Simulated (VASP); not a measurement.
# B9HN9O2 in VASP: further runs

The runs below take B9HN9O2 through single point, with PBE+D3(BJ).

All numbers are computed with VASP 6.6.1; they aren't measurements. Logs are shortened: lines on timing, memory, paths and dates and some standing lists are left out, and cuts for length are marked.

### 1 Starting point

The cell holds a slab with vacuum, 21 atoms: a = 7.530 Å, b = 7.530 Å, c = 12.000 Å, α = 90.00°, β = 90.00°, γ = 120.00°.

The cell was built by a generator and needn't be a form met in nature.

### 2 Single point, PBE+D3(BJ), collinear spin, typed start

INCAR

```
SYSTEM = B9HN9O2
ALGO = Normal ; EDIFF = 1E-7
ENCUT = 520 ; GGA = PE
ISIF = 2 ; ISMEAR = 0
ISPIN = 2 ; IVDW = 12
LASPH = .True. ; LCHARG = .False.
LORBIT = 11 ; LREAL = Auto
LWAVE = .False. ; MAGMOM = 0 0 0 0 0 0 0 0 0 0 0 0 0 0 0 0 0 0 1 0 0
NBANDS = 62 ; NELM = 150
PREC = Accurate ; SIGMA = 0.05
```

KPOINTS

```
k-points
0
Gamma
  2 2 1
  0 0 0
```

POSCAR

```
B9HN9O2
1.0
    7.5300000000      0.0000000000      0.0000000000
   -3.7650000000      6.5211710000      0.0000000000
    0.0000000000      0.0000000000     12.0000000000
B N O H
9 9 2 1
Direct
   -0.0079638067      0.0058499674      0.0703540222
   -0.0081451261      0.3390318371      0.0710552073
   -0.0092181686      0.6722244729      0.0719923660
    0.3257030246      0.0071310840      0.0719665432
    0.3254488860      0.3391143009      0.0698203875
    0.3259226907      0.6719873186      0.0715414932
    0.6588882390      0.0060571765      0.0710312536
    0.6585766046      0.3393518656      0.0707357373
    0.6588066446      0.6724669810      0.0697753798
    0.2142796758      0.1171287698      0.0692913935
    0.2142398983      0.4503394976      0.0705347247
    0.2142870291      0.7836408774      0.0768446144
    0.5475111614      0.1170335524      0.0712515883
    0.5475614397      0.4503493650      0.0699800252
    0.5475707258      0.7836733610      0.0705178484
    0.8809091700      0.1170040327      0.0707725878
    0.8808858777      0.4504108958      0.0712792307
    0.8807730988      0.7836303312      0.0691758049
    0.1027704221      0.8898000038      0.3311583390
    0.2088021945      0.7909426949      0.3297366533
    0.2260515187      0.7735096142      0.2486841998
```

Potentials or basis: VASP PAW PBE potentials, release 64 (B, N, O, H).

Started as:

```sh
> cat potpaw_PBE.64/B/POTCAR potpaw_PBE.64/N/POTCAR potpaw_PBE.64/O/POTCAR potpaw_PBE.64/H/POTCAR > POTCAR
> mpirun -np 1 vasp_std > vasp.out
```

OUTCAR:

```text
SYSTEM = B9HN9O2
   EDIFF = 1E-7
   ENCUT = 520
   GGA = PE
   ISIF = 2
   ISMEAR = 0
   ISPIN = 2
   IVDW = 12
   LASPH = .True.
   LORBIT = 11
   LREAL = Auto
   NELM = 150
   PREC = Accurate
 IVDW          = 12

 ion  position               nearest neighbor table
   1  0.992  0.006  0.070-  18 1.45  10 1.45  16 1.45
   2  0.992  0.339  0.071-  16 1.45  17 1.45  11 1.45
   3  0.991  0.672  0.072-  18 1.44  17 1.45  12 1.46
   4  0.326  0.007  0.072-  10 1.44  13 1.45  12 1.46
   5  0.325  0.339  0.070-  10 1.45  14 1.45  11 1.45
   6  0.326  0.672  0.072-  11 1.45  15 1.45  12 1.46
[... 10 lines left out ...]
  17  0.881  0.450  0.071-   3 1.45   8 1.45   2 1.45
  18  0.881  0.784  0.069-   3 1.44   9 1.45   1 1.45
  19  0.103  0.890  0.331-  20 1.34
  20  0.209  0.791  0.330-  21 1.00  19 1.34
  21  0.226  0.774  0.249-  20 1.00

  LATTYP: Found a hexagonal cell.
 ALAT       =     7.5300000000
 C/A-ratio  =     1.5936254980

  Lattice vectors:

 A1 = (   7.5300000000,   0.0000000000,   0.0000000000)
 A2 = (  -3.7650000000,   6.5211710000,   0.0000000000)
 A3 = (   0.0000000000,   0.0000000000,  12.0000000000)

Analysis of symmetry for initial positions (statically):
=====================================================================
 Subroutine PRICEL returns:
 Original cell was already a primitive cell.

 Routine SETGRP: Setting up the symmetry group for a
 hexagonal supercell.

 Subroutine GETGRP returns: Found  1 space group operations
 (whereof  1 operations were pure point group operations)
 out of a pool of 24 trial point group operations.

The static configuration has the point symmetry C_1 .

Analysis of symmetry for dynamics (positions and initial velocities):
=====================================================================
 Subroutine PRICEL returns:
 Original cell was already a primitive cell.

 Routine SETGRP: Setting up the symmetry group for a
 hexagonal supercell.

 Subroutine GETGRP returns: Found  1 space group operations
 (whereof  1 operations were pure point group operations)
 out of a pool of 24 trial point group operations.

The dynamic configuration has the point symmetry C_1 .

Analysis of structural, dynamic, and magnetic symmetry:
=====================================================================
 Subroutine PRICEL returns:
 Original cell was already a primitive cell.

 Routine SETGRP: Setting up the symmetry group for a
 hexagonal supercell.

 Subroutine GETGRP returns: Found  1 space group operations
 (whereof  1 operations were pure point group operations)
 out of a pool of 24 trial point group operations.

The overall configuration has the point symmetry C_1 .

 Subroutine INISYM returns: Found  1 space group operations
 (whereof  1 operations are pure point group operations),
 and found     1 'primitive' translations

----------------------------------------------------------------------------------------

                                     Primitive cell

  volume of cell :     589.2530

  direct lattice vectors                    reciprocal lattice vectors
     7.530000000  0.000000000  0.000000000     0.132802125  0.076673346  0.000000000
    -3.765000000  6.521171000  0.000000000     0.000000000  0.153346692  0.000000000
     0.000000000  0.000000000 12.000000000     0.000000000  0.000000000  0.083333333

  length of vectors
     7.530000000  7.529999748 12.000000000     0.153346687  0.153346692  0.083333333

  position of ions in fractional coordinates (direct lattice)
     0.992036193  0.005849967  0.070354022
     0.991854874  0.339031837  0.071055207
     0.990781831  0.672224473  0.071992366
     0.325703025  0.007131084  0.071966543
     0.325448886  0.339114301  0.069820388
     0.325922691  0.671987319  0.071541493
[... 13 lines left out ...]
     0.208802195  0.790942695  0.329736653
     0.226051519  0.773509614  0.248684200
[... 54 lines left out ...]
  0.500000  0.000000  0.000000      1.000000
  0.000000  0.500000  0.000000      1.000000
  0.500000  0.500000  0.000000      1.000000
   k-points           NKPTS =      4   k-points in BZ     NKDIM =      4   number of bands    NBANDS=     62
   number of dos      NEDOS =    301   number of ions     NIONS =     21
   total plane-waves  NPLWV = 282240
   dimension x,y,z NGX =    56 NGY =   56 NGZ =   90
   dimension x,y,z NGXF=   112 NGYF=  112 NGZF=  180
   ions per type =               9   9   2   1
   NGX,Y,Z   is equivalent  to a cutoff of  12.36, 12.36, 12.47 a.u.
   NGXF,Y,Z  is equivalent  to a cutoff of  24.73, 24.73, 24.94 a.u.
 SYSTEM =  B9HN9O2
   PREC   = accura    normal or accurate (medium, high low for compatibility)
   ISTART =      0    job   : 0-new  1-cont  2-samecut
   ICHARG =      2    charge: 1-file 2-atom 10-const
   ISPIN  =      2    spin polarized calculation?
   LNONCOLLINEAR =      F non collinear calculations
   LSORBIT =      F    spin-orbit coupling
   LASPH  =      T    aspherical Exc in radial PAW
   ENCUT  =  520.0 eV  38.22 Ry    6.18 a.u.  14.00 14.00 22.31*2*pi/ulx,y,z
   NELM   =    150;   NELMIN=  2; NELMDL= -5     # of ELM steps
   EDIFF  = 0.1E-06   stopping-criterion for ELM
   LREAL  =      T    real-space projection
   EDIFFG = 0.1E-05   stopping-criterion for IOM
   NSW    =      0    number of steps for IOM
   IBRION =     -1    ionic relax: 0-MD 1-quasi-New 2-CG
   NFREE  =      0    steps in history (QN), initial steepest desc. (CG)
   ISIF   =      2    stress and relaxation
   ISYM   =      2    0-nonsym 1-usesym 2-fastsym
   POTIM  = 0.5000    time-step for ionic-motion
   TEBEG  =    0.0;   TEEND  =   0.0 temperature during run
   PSTRESS=    0.0 pullay stress
   NELECT =      85.0000    total number of electrons
   NUPDOWN=      -1.0000    fix difference up-down
   EMIN   =  10.00;   EMAX   =-10.00  energy-range for DOS
   EFERMI =   0.00;   METHOD = LEGACY
   ISMEAR =     0;   SIGMA  =   0.05  broadening in eV -4-tet -1-fermi 0-gaus
   EFERMI_NEDOS =   21; number of points for ismear=-14 and -15
   IALGO  =     38    algorithm
   IMIX   =      4    mixing-type and parameters
     AMIX     =   0.40;   BMIX     =  1.00
     AMIX_MAG =   1.60;   BMIX_MAG =  1.00
  volume/ion in A,a.u.               =      28.06       189.36
  Fermi-wavevector in a.u.,A,eV,Ry     =   0.858580  1.622480 10.029655  0.737159
  Thomas-Fermi vector in A             =   1.975805
   LORBIT       =     11    0 simple, 1 ext, 2 COOP (PROOUT), +10 PAW based schemes
   GGA     = PE    functional components
   LHFCALC =     F    Hartree Fock is set to
   AEXX    =    0.0000 exact exchange contribution
   IVDW    =    12    specifies the selected vdW correction
   LEPSILON=     F    determine dielectric tensor
   LRPA    =     F    only Hartree local field effects (RPA)
 spin polarized calculation
 Gauss-broadening in eV      SIGMA  =   0.05
  energy-cutoff  :      520.00
  volume of cell :      589.25
 maximum number of plane-waves:     15874
   NGX = 29   NGY = 29   NGZ = 45

 number of electron      85.0000006 magnetization       0.9999998

 Free energy of the ion-electron system (eV)
  ---------------------------------------------------
  ext. energy  EPLUGINS =         0.00000000
  ---------------------------------------------------
  free energy    TOTEN  =      -171.79161592 eV

  energy without entropy =     -171.79161592  energy(sigma->0) =     -171.79161592

 E-fermi :  -3.1480     XC(G=0):  -4.0750

 val. band max:       -3.4132248255   @ k =   0.0000   0.0000   0.0000
 cond. band min:      -2.0565082102   @ k =   0.0000   0.0000   0.0000
 fundamental gap:      1.3567166153
 Fermi energy:        -3.1479904323

 spin component 1

 k-point     1 :       0.0000    0.0000    0.0000
  band No.  band energies     occupation
      1     -27.3491      1.00000
      2     -21.3594      1.00000
      3     -19.5355      1.00000
      4     -19.4295      1.00000
      5     -19.4284      1.00000
      6     -19.4015      1.00000
[... 217 lines left out ...]
     53       3.6866      0.00000
     54       3.7230      0.00000
 Fermi energy:        -3.1479904323

 spin component 2

 k-point     1 :       0.0000    0.0000    0.0000
  band No.  band energies     occupation
      1     -26.7735      1.00000
      2     -21.3592      1.00000
      3     -19.5270      1.00000
      4     -19.4294      1.00000
      5     -19.4283      1.00000
      6     -19.4012      1.00000
[... 217 lines left out ...]
     53       3.7101      0.00000
     54       3.7783      0.00000
 [bands above 54 left out]

------------------------ aborting loop because EDIFF is reached ----------------------------------------

 Edisp (eV)   -1.55691

 E8    (eV) :    -0.4857

  FORCE on cell =-STRESS in cart. coord.  units (eV):
  Direction    XX          YY          ZZ          XY          YZ          ZX
  --------------------------------------------------------------------------------------
  -------------------------------------------------------------------------------------
  Total      -0.13089    -0.42539    -0.23826    -0.22957     0.03294    -0.06090
  in kB      -0.35590    -1.15664    -0.64783    -0.62421     0.08955    -0.16559
  external pressure =       -0.72 kB  Pullay stress =        0.00 kB

 VOLUME and BASIS-vectors are now :
 -----------------------------------------------------------------------------
  energy-cutoff  :      520.00
  volume of cell :      589.25
      direct lattice vectors                 reciprocal lattice vectors
     7.530000000  0.000000000  0.000000000     0.132802125  0.076673346  0.000000000
    -3.765000000  6.521171000  0.000000000     0.000000000  0.153346692  0.000000000
     0.000000000  0.000000000 12.000000000     0.000000000  0.000000000  0.083333333

 POSITION                                       TOTAL-FORCE (eV/Angst)
 -----------------------------------------------------------------------------------
      7.44801      0.03815      0.84425        -0.003530     -0.000018     -0.002294
      6.19221      2.21088      0.85266         0.000785     -0.000926     -0.000482
      4.92966      4.38369      0.86391         0.000203     -0.001421      0.002494
      2.42570      0.04650      0.86360        -0.000084      0.002165      0.003525
      1.17386      2.21142      0.83784        -0.000909      0.000630     -0.000881
     -0.07583      4.38214      0.85850         0.001798     -0.001748     -0.001421
[... 13 lines left out ...]
     -1.40562      5.15787      3.95684         0.297947     -0.163975      0.050248
     -1.21010      5.04419      2.98421         0.049001     -0.026546     -0.081890
 -----------------------------------------------------------------------------------
    total drift:                                0.003396     -0.001132     -0.000858

  FREE ENERGIE OF THE ION-ELECTRON SYSTEM (eV)
  ---------------------------------------------------
  free  energy   TOTEN  =      -173.3485274458 eV

  energy  without entropy=     -173.3485274458  energy(sigma->0) =     -173.34852745

 total charge

# of ion       s       p       d       tot
------------------------------------------
    1        0.740   1.413   0.000   2.154
    2        0.741   1.416   0.000   2.157
    3        0.741   1.416   0.000   2.157
    4        0.741   1.417   0.000   2.158
    5        0.741   1.417   0.000   2.158
    6        0.742   1.420   0.000   2.162
[... 13 lines left out ...]
   20        1.586   3.421   0.000   5.007
   21        0.599   0.110   0.000   0.709
--------------------------------------------------
tot         21.475  44.623   0.000  66.097

 magnetization (x)

# of ion       s       p       d       tot
------------------------------------------
    1       -0.000  -0.000   0.000  -0.000
    2        0.000   0.000   0.000   0.000
    3       -0.000   0.000   0.000   0.000
    4       -0.000   0.000   0.000   0.000
    5       -0.000   0.000   0.000   0.000
    6       -0.000  -0.000   0.000  -0.000
[... 13 lines left out ...]
   20        0.004   0.259   0.000   0.263
   21       -0.005   0.004   0.000  -0.002
--------------------------------------------------
tot          0.006   0.805   0.000   0.811
```

It took 6.9 min on 1 thread of Intel Xeon 6975P-C (Granite Rapids), shared host; peak memory 0.9 GiB.

Results:

```
Free energy                                           : -173.3485 eV
Largest force                                         : 0.399 eV/Å
Band gap on the k mesh                                : 1.36 eV, direct
Net moment                                            : 1.00 μB per cell
Site moments                                          : B -0.00, +0.00; N +0.00, -0.00; O +0.55, +0.26; H -0.00 μB
Valence electrons inside the program's atomic spheres : B 2.15, 2.16; N 4.02, 4.01, 4.00; O 4.84, 5.01; H 0.71
Dispersion energy per atom                            : -0.074 eV
```

Forces in eV/Å, atoms in the order of the input:
```
B   -0.004  0.000 -0.002
B    0.001 -0.001  0.000
B    0.000 -0.001  0.002
B    0.000  0.002  0.004
B   -0.001  0.001 -0.001
B    0.002 -0.002 -0.001
B    0.000 -0.002 -0.001
B    0.001  0.000  0.000
B    0.000  0.001 -0.002
N    0.000 -0.002  0.001
N   -0.001  0.000  0.000
N    0.002 -0.002 -0.004
N   -0.001 -0.001 -0.001
N   -0.001  0.000  0.000
N    0.000  0.001  0.000
N    0.000  0.000  0.000
N    0.001  0.001  0.000
N    0.001  0.001  0.002
O   -0.346  0.195  0.036
O    0.298 -0.164  0.050
H    0.049 -0.027 -0.082
```

Levels at points of the mesh, in eV from the valence-band top:
Spin up:
```tsv
k point	band 39	band 40	band 41	band 42	band 43	band 44	band 45	band 46	band 47	band 48
(0.00, 0.00, 0.00)	-1.66	-0.67	-0.59	-0.28	-0.25	4.34	4.36	4.56	5.85	6.15
(0.50, 0.00, 0.00)	-1.35	-1.33	-1.19	-0.66	-0.43	4.47	5.04	5.11	5.16	5.21
(0.00, 0.50, 0.00)	-1.35	-1.33	-1.19	-0.66	-0.43	4.47	5.04	5.11	5.16	5.21
(0.50, 0.50, 0.00)	-1.35	-1.34	-1.20	-0.65	-0.42	4.45	5.04	5.11	5.17	5.18
```
Spin down:
| k point | band 40 | band 41 | band 42 | band 43 | band 44 | band 45 |
| --- | --- | --- | --- | --- | --- | --- |
| (0.00, 0.00, 0.00) | -0.44 | -0.29 | 0.00 | 1.36 | 4.34 | 4.36 |
| (0.50, 0.00, 0.00) | -1.33 | -1.19 | -0.05 | 1.36 | 4.47 | 5.06 |
| (0.00, 0.50, 0.00) | -1.33 | -1.19 | -0.05 | 1.36 | 4.47 | 5.06 |
| (0.50, 0.50, 0.00) | -1.33 | -1.20 | -0.04 | 1.36 | 4.46 | 5.08 |

Caveat: the k mesh is coarse (spacing up to 0.48 Å⁻¹), so the values aren't converged. PBE gaps usually lie below the measured ones, often by a third to a half.

### 3 Single point, PBE+D3(BJ), collinear spin, typed start

INCAR

```
  ALGO = Normal
  EDIFF = 1E-7
  ENCUT = 520
  GGA = PE
  ISIF = 2
  ISMEAR = 0
  ISPIN = 2
  IVDW = 12
  LASPH = True
  LCHARG = True
  LELF = True
  LORBIT = 11
  LREAL = Auto
  LVHAR = True
  LWAVE = False
  MAGMOM = 0 0 0 0 0 0 0 0 0 0 0 0 0 0 0 0 0 0 1 0 0
  NBANDS = 62
  NELM = 150
  PREC = Accurate
  SIGMA = 0.05
```

KPOINTS

```
k-points
0
Gamma
  2 2 1
```

POSCAR

```
B9HN9O2
1.0
    7.5300000000      0.0000000000      0.0000000000
   -3.7650000000      6.5211710000      0.0000000000
    0.0000000000      0.0000000000     12.0000000000
B N O H
9 9 2 1
Direct
    0.0056484503     -0.0033215485      0.1067210071
    0.0064677464      0.3309691711      0.0726717333
    0.0059742387      0.6633460784      0.0686938596
    0.3408057126     -0.0031585749      0.0709691026
    0.3397436263      0.3323573085      0.1202193817
    0.3391434380      0.6625707524      0.0734584063
    0.6742217943     -0.0020042774      0.0748231546
    0.6733231164      0.3321447468      0.0728202290
    0.6723931807      0.6618882012      0.0796865598
    0.2321730043      0.1087949175      0.0810825909
    0.2271971559      0.4429870798      0.0794645988
    0.2287246437      0.7751421095      0.0660534629
    0.5623242639      0.1087649226      0.0706188514
    0.5642748025      0.4424082406      0.0846656062
    0.5619443724      0.7749543622      0.0782002963
    0.8938111827      0.1103182267      0.0789159333
    0.8950697684      0.4420044585      0.0649274707
    0.8937442222      0.7720141355      0.0750381452
    0.0380845311      0.9812255122      0.2270451519
    0.3225574047      1.3322686360      0.2446106784
    0.3770290245      1.2528445314      0.2793137199
```

Potentials or basis: VASP PAW PBE potentials, release 64 (B, N, O, H).

Started as:

```sh
> cat potpaw_PBE.64/B/POTCAR potpaw_PBE.64/N/POTCAR potpaw_PBE.64/O/POTCAR potpaw_PBE.64/H/POTCAR > POTCAR
> mpirun -np 1 vasp_std > vasp.out
```

Wall time 8.3 min (1 thread of Intel Xeon 6975P-C (Granite Rapids), shared host); peak memory 0.92 GiB.

Results (log left out):

```
Free energy                                           : -171.4793 eV
Largest force                                         : 0.117 eV/Å
Band gap on the k mesh                                : none (metal or under the smearing width)
Net moment                                            : 1.00 μB per cell
Site moments                                          : B -0.01, +0.01; N +0.25, -0.11, -0.04, -0.03, -0.06, -0.05, -0.09, +0.03; O +0.81, +0.14; H -0.00 μB
Valence electrons inside the program's atomic spheres : B 2.14, 2.17, 2.18, 2.06; N 3.90, 3.97, 4.00, 3.98, 3.99, 4.01, 3.96; O 4.83, 5.11; H 0.74
Dispersion energy per atom                            : -0.077 eV
```

Forces on the atoms (eV/Å):
```
B   -0.023 -0.011 -0.100
B   -0.002  0.001 -0.006
B   -0.008  0.008  0.000
B    0.004 -0.005 -0.010
B   -0.010  0.020 -0.095
B   -0.001  0.005 -0.002
B   -0.002 -0.003 -0.005
B    0.003 -0.003 -0.006
B    0.008  0.013  0.000
N   -0.001  0.012  0.003
N    0.005 -0.007 -0.001
N    0.003 -0.004  0.002
N    0.001  0.002  0.004
N   -0.008 -0.007  0.002
N   -0.002 -0.003 -0.003
N    0.007  0.000  0.008
N    0.004 -0.005  0.002
N   -0.002  0.002  0.001
O    0.019  0.001  0.112
O   -0.063  0.040  0.016
H    0.069 -0.055  0.077
```

Levels at points of the mesh, in eV from the Fermi level:
Spin up:
```tsv
k point	band 39	band 40	band 41	band 42	band 43	band 44	band 45	band 46	band 47	band 48
(0.00, 0.00, 0.00)	-1.14	-0.90	-0.66	-0.49	0.07	0.30	4.95	4.97	5.58	6.03
(0.50, 0.00, 0.00)	-1.12	-0.98	-0.64	-0.50	-0.19	-0.01	4.92	5.33	5.43	5.65
(0.00, 0.50, 0.00)	-1.14	-0.90	-0.61	-0.54	-0.24	0.03	4.90	5.34	5.40	5.74
(0.50, 0.50, 0.00)	-0.97	-0.73	-0.69	-0.45	-0.16	0.03	5.07	5.36	5.44	5.69
```
Spin down:
```csv
k point,band 38,band 39,band 40,band 41,band 42,band 43,band 44,band 45,band 46,band 47
"(0.00, 0.00, 0.00)",-1.18,-0.97,-0.70,-0.37,-0.14,0.72,1.14,4.97,5.06,5.60
"(0.50, 0.00, 0.00)",-1.27,-0.99,-0.74,-0.51,-0.27,0.63,1.02,4.98,5.39,5.45
"(0.00, 0.50, 0.00)",-1.25,-1.22,-0.56,-0.43,-0.27,0.57,1.02,4.95,5.40,5.45
"(0.50, 0.50, 0.00)",-1.36,-1.03,-0.74,-0.46,-0.28,0.74,1.09,5.10,5.40,5.47
```

Caveat: the k mesh is coarse (spacing up to 0.48 Å⁻¹), so the values aren't converged.
